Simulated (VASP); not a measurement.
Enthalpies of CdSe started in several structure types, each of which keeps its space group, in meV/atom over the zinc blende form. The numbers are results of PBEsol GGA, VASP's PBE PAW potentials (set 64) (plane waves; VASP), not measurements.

Energy and stress use the plane-wave basis of the starting cell. The sharp drop in the wurtzite column at 45 GPa marks a collapse to a much denser structure, so that value no longer belongs to true wurtzite.

| P (GPa) | zinc blende | NiAs type | rock salt | wurtzite |
|---|---|---|---|---|
| 0 | 0 | 122 | 93 | 2 |
| 5 | 0 | -35 | -76 | 2 |
| 10 | 0 | -175 | -224 | 2 |
| 20 | 0 | -419 | -485 | 0 |
| 30 | 0 | -637 | -714 | -18 |
| 45 | 0 | -928 | -1020 | -739 |

Which of these forms is stable at each pressure?

The zinc blende form is lowest at zero pressure; rock salt takes over from zinc blende near 3 GPa (by linear interpolation, static lattice, among these forms alone).

Structures that changed their space group on the way, and pressures that one of them lacks, are left out.
